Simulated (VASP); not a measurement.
# Sc12H (a cell with a defect) in VASP: further runs

Runs on Sc12H (a cell with a defect). Level: PBEsol. Tasks: single point, relaxation of the atoms.

All numbers are computed with VASP 6.6.1; they aren't measurements. Logs are shortened: lines on timing, memory, paths and dates and some standing lists are left out, and cuts for length are marked.

### 1 The cell of the first run

The cell holds a defect, 13 atoms: a = 6.620 Å, b = 9.930 Å, c = 5.276 Å, α = 90.00°, β = 90.00°, γ = 120.00°.

### 2 Single point, PBEsol

INCAR reads:

```
SYSTEM = Sc12H
PREC = Accurate ; ENCUT = 520
EDIFF = 1E-6 ; ISMEAR = -1
SIGMA = 0.15 ; LREAL = .FALSE.
LASPH = .TRUE. ; NELM = 100
ALGO = Normal ; ISIF = 2
LWAVE = .FALSE. ; LCHARG = .FALSE.
GGA = PS ; NBANDS = 78
```

KPOINTS reads:

```
Automatic mesh
0
G
  2 1 2
  0 0 0
```

POSCAR reads:

```
Sc12H
1.0
    6.6200000000      0.0000000000      0.0000000000
   -4.9650000000      8.5996320000      0.0000000000
    0.0000000000      0.0000000000      5.2761400000
Sc H
12 1
Direct
   -0.0041639264     -0.0001126368      0.0038652075
    0.1712499736      0.2216260759      0.5047698288
   -0.0033517211      0.3344796153      0.0031806201
    0.1711018466      0.5542201169      0.5026591363
   -0.0032009164      0.6683316062      0.0025275581
    0.1689690121      0.8876560577      0.5012279398
    0.4975746271      0.0010636355     -0.0144816727
    0.6727598646      0.2240672638      0.5018364264
    0.4971501498      0.3340779956      0.0040391844
    0.6681759151      0.5534889691      0.5023151264
    0.4969821306      0.6683769017      0.0037362745
    0.6703448823      0.8868033172      0.5025757812
    0.5045817620      0.0001932819      0.5977129892
```

Potentials or basis: VASP PAW PBE potentials, release 64 (Sc_sv, H).

Launch:

```
cat potpaw_PBE.64/Sc_sv/POTCAR potpaw_PBE.64/H/POTCAR > POTCAR
mpirun -np 1 vasp_std > vasp.out
```

OUTCAR:

```text
SYSTEM = Sc12H
   PREC = Accurate
   ENCUT = 520
   EDIFF = 1E-6
   ISMEAR = -1
   LREAL = .FALSE.
   LASPH = .TRUE.
   NELM = 100
   ISIF = 2
   GGA = PS

 ion  position               nearest neighbor table
   1  0.996  1.000  0.004-  12 3.23  12 3.24   2 3.25   2 3.26   6 3.27   5 3.30   6 3.30  11 3.30
                             7 3.31   7 3.32   9 3.32   3 3.32
   2  0.171  0.222  0.505-   9 3.23   9 3.24   1 3.25   1 3.26   3 3.29  10 3.29   3 3.30   4 3.30
                             8 3.31   6 3.31   8 3.31  12 3.32
   3  0.997  0.334  0.003-   8 3.22   8 3.23   4 3.24   4 3.25   2 3.29   2 3.30   9 3.30   7 3.31
                            11 3.31   5 3.31   9 3.32   1 3.32
   4  0.171  0.554  0.503-  11 3.23  11 3.24   3 3.24   3 3.25   8 3.29  10 3.29   5 3.30   5 3.30
                             2 3.30  12 3.30   6 3.32  10 3.33
   5  0.997  0.668  0.003-   6 3.24  10 3.24  10 3.24   6 3.25   1 3.30   4 3.30   4 3.30  11 3.31
                             7 3.31  11 3.31   9 3.31   3 3.31
   6  0.169  0.888  0.501-  13 1.99   7 3.17   5 3.24   5 3.25   1 3.27   1 3.30  12 3.30   2 3.31
                             7 3.31  10 3.32   4 3.32  12 3.32   8 3.34
   7  0.498  0.001  0.986-  13 2.05   6 3.17   8 3.19  12 3.22  11 3.30   1 3.31   3 3.31   9 3.31
                             6 3.31   5 3.31   1 3.32   8 3.33  12 3.37
   8  0.673  0.224  0.502-  13 1.99   7 3.19   3 3.22   3 3.23   9 3.27  10 3.29   4 3.29   9 3.29
                             2 3.31   2 3.31   7 3.33   6 3.34  12 3.34
   9  0.497  0.334  0.004-   2 3.23   2 3.24  10 3.24  10 3.25   8 3.27   8 3.29   3 3.30   7 3.31
                             5 3.31   3 3.32   1 3.32  11 3.32
  10  0.668  0.553  0.502-   9 3.24   5 3.24   5 3.24   9 3.25  11 3.29   8 3.29   2 3.29   4 3.29
                            11 3.30  12 3.30   6 3.32   4 3.33
  11  0.497  0.668  0.004-   4 3.23  12 3.23   4 3.24  12 3.24  10 3.29   1 3.30  10 3.30   7 3.30
                             5 3.31   5 3.31   3 3.31   9 3.32
  12  0.670  0.887  0.503-  13 1.99   7 3.22   1 3.23  11 3.23   1 3.24  11 3.24   6 3.30  10 3.30
                             4 3.30   2 3.32   6 3.32   8 3.34   7 3.37
  13  0.505  0.000  0.598-  12 1.99   6 1.99   8 1.99   7 2.05

  LATTYP: Found a simple monoclinic cell.
 ALAT       =     6.6200000000
 B/A-ratio  =     0.7970000000
 C/A-ratio  =     1.3228756170
 COS(beta)  =    -0.1889822420

  Lattice vectors:

 A1 = (   6.6200000000,   0.0000000000,   0.0000000000)
 A2 = (   0.0000000000,   0.0000000000,   5.2761400000)
 A3 = (  -1.6550000000,  -8.5996320000,   0.0000000000)

Analysis of symmetry for initial positions (statically):
=====================================================================
 Subroutine PRICEL returns:
 Original cell was already a primitive cell.

 Routine SETGRP: Setting up the symmetry group for a
[... 138 lines left out ...]
   IALGO  =     38    algorithm
   IMIX   =      4    mixing-type and parameters
     AMIX     =   0.40;   BMIX     =  1.00
     AMIX_MAG =   1.60;   BMIX_MAG =  1.00
  volume/ion in A,a.u.               =      23.11       155.92
  Fermi-wavevector in a.u.,A,eV,Ry     =   1.247788  2.357977 21.183915  1.556974
  Thomas-Fermi vector in A             =   2.381904
   LORBIT       =      0    0 simple, 1 ext, 2 COOP (PROOUT), +10 PAW based schemes
   GGA     = PS    functional components
   LHFCALC =     F    Hartree Fock is set to
   AEXX    =    0.0000 exact exchange contribution
   IVDW    =     0    specifies the selected vdW correction
   LEPSILON=     F    determine dielectric tensor
   LRPA    =     F    only Hartree local field effects (RPA)
 non-spin polarized calculation
  energy-cutoff  :      520.00
  volume of cell :      300.37
 maximum number of plane-waves:      8104
 NGX is ok and might be reduce to    50
   NGX = 25   NGY = 37   NGZ = 19

 number of electron     133.0000004 magnetization

 Free energy of the ion-electron system (eV)
  ---------------------------------------------------
  ext. energy  EPLUGINS =         0.00000000
  ---------------------------------------------------
  free energy    TOTEN  =       -84.05241315 eV

  energy without entropy =      -82.54949388  energy(sigma->0) =      -83.30095352

 E-fermi :   3.6009     XC(G=0):  -9.9675

 val. band max:        3.5963935290   @ k =   0.5000   0.0000   0.5000
 cond. band min:       3.6032476424   @ k =   0.0000   0.0000   0.5000
 fundamental gap:      0.0068541134
 Fermi energy:         3.6009206694

 k-point     1 :       0.0000    0.0000    0.0000
  band No.  band energies     occupation
      1     -45.6985      2.00000
      2     -45.6689      2.00000
      3     -45.6595      2.00000
      4     -45.6484      2.00000
      5     -45.6397      2.00000
      6     -45.6348      2.00000
[... 313 lines left out ...]
     77       4.5459      0.00367
     78       4.5648      0.00323

------------------------ aborting loop because EDIFF is reached ----------------------------------------

  FORCE on cell =-STRESS in cart. coord.  units (eV):
  Direction    XX          YY          ZZ          XY          YZ          ZX
  --------------------------------------------------------------------------------------
  -------------------------------------------------------------------------------------
  Total       -4.4887305     -2.2515250     -5.6977148     -0.3739596     -0.0818960      0.0144012
  in kB      -23.9430762    -12.0097285    -30.3918492     -1.9947163     -0.4368370      0.0768167
  external PRESSURE =     -22.1148846 kB  Pullay stress =       0.0000000 kB

 VOLUME and BASIS-vectors are now :
 -----------------------------------------------------------------------------
  energy-cutoff  :      520.00
  volume of cell :      300.37
      direct lattice vectors                 reciprocal lattice vectors
     6.620000000  0.000000000  0.000000000     0.151057402  0.087213034  0.000000000
    -4.965000000  8.599632000  0.000000000     0.000000000  0.116284046  0.000000000
     0.000000000  0.000000000  5.276140000     0.000000000  0.000000000  0.189532499

 POSITION                                       TOTAL-FORCE (eV/Angst)
 -----------------------------------------------------------------------------------
      1.62799      8.59866      0.02039         0.012443      0.003085     -0.003634
      0.03330      1.90590      2.66324        -0.029740      0.007939     -0.009254
      4.93712      2.87640      0.01678         0.032717     -0.005587      0.002041
     -1.61901      4.76609      2.65210        -0.040123      0.013414     -0.004370
      3.28054      5.74741      0.01334         0.033724     -0.022404      0.003209
     -3.28864      7.63352      2.64455        -0.010843      0.004244     -0.002005
      3.28866      0.00915      5.19973        -0.011457      0.001288      0.019458
      3.34118      1.92690      2.64776        -0.021199      0.013747      0.005371
      1.63244      2.87295      0.02131         0.010154      0.000107     -0.004307
      1.67525      4.75980      2.65028        -0.013569      0.021347      0.002107
     -0.02847      5.74780      0.01971         0.026547     -0.025361     -0.004552
      0.03470      7.62618      2.65166         0.018585     -0.009815      0.004659
      3.33937      0.00166      3.15362        -0.007238     -0.002003     -0.008723
 -----------------------------------------------------------------------------------
    total drift:                               -0.000204      0.000137     -0.000939

  FREE ENERGIE OF THE ION-ELECTRON SYSTEM (eV)
  ---------------------------------------------------
  free  energy   TOTEN  =       -84.0524131496 eV

  energy  without entropy=      -82.5494938804  energy(sigma->0) =      -83.30095352
```

OSZICAR:

```text
N       E                     dE             d eps       ncg     rms          rms(c)
DAV:   1     0.313229012285E+04    0.31323E+04   -0.56430E+04   624   0.180E+03
DAV:   2     0.176512836525E+03   -0.29558E+04   -0.29308E+04   912   0.865E+02
DAV:   3    -0.775053016078E+02   -0.25402E+03   -0.24727E+03  1012   0.361E+02
DAV:   4    -0.934150062627E+02   -0.15910E+02   -0.15022E+02  1024   0.683E+01
[... 27 lines left out ...]
DAV:  32    -0.840524084376E+02   -0.16096E-05   -0.16068E-05   384   0.518E-04    0.244E-04
DAV:  33    -0.840524099040E+02   -0.14664E-05   -0.14638E-05   384   0.431E-04    0.246E-04
DAV:  34    -0.840524111352E+02   -0.12312E-05   -0.12307E-05   384   0.396E-04    0.265E-04
DAV:  35    -0.840524121999E+02   -0.10647E-05   -0.10635E-05   384   0.328E-04    0.261E-04
DAV:  36    -0.840524131496E+02   -0.94966E-06   -0.94847E-06   384   0.296E-04
   1 F= -.84052413E+02 E0= -.83300954E+02  d E =-.150292E+01
```

It took 7.2 min on 1 thread of Intel Xeon Platinum 8488C (Sapphire Rapids), shared host; peak memory 0.42 GiB.

Results:

| Property | Result |
| --- | --- |
| Free energy | -84.0524 eV |
| Pressure | -2.2 GPa |
| Largest force | 0.043 eV/Å |
| Band gap on the k mesh | zero (an odd number of electrons rules out a gap without spin polarisation) |

Forces on the atoms (eV/Å):
```
Sc   0.012  0.003 -0.004
Sc  -0.030  0.008 -0.009
Sc   0.033 -0.006  0.002
Sc  -0.040  0.013 -0.004
Sc   0.034 -0.022  0.003
Sc  -0.011  0.004 -0.002
Sc  -0.011  0.001  0.019
Sc  -0.021  0.014  0.005
Sc   0.010  0.000 -0.004
Sc  -0.014  0.021  0.002
Sc   0.027 -0.025 -0.005
Sc   0.019 -0.010  0.005
H   -0.007 -0.002 -0.009
```

Stress tensor (GPa, compression positive):
```
-2.39 -0.20  0.01
-0.20 -1.20 -0.04
 0.01 -0.04 -3.04
```

Levels at points of the mesh, in eV from the Fermi level:
```tsv
k point	band 63	band 64	band 65	band 66	band 67	band 68
(0.00, 0.00, 0.00)	-0.62	-0.59	-0.53	-0.49	-0.36	-0.35
(0.50, 0.00, 0.00)	-0.55	-0.51	-0.48	-0.48	-0.35	-0.30
(0.00, 0.00, 0.50)	0.02	0.03	0.04	0.04	0.10	0.13
(0.50, 0.00, 0.50)	0.01	0.03	0.09	0.19	0.22	0.23
```

Caveat: the k points lie up to 0.66 Å⁻¹ apart, too coarse for converged energies and pressures of a metal; the PAW data sets were made with another functional, which shifts forces and pressure a little.

(Part 1 of 3 ends here.)
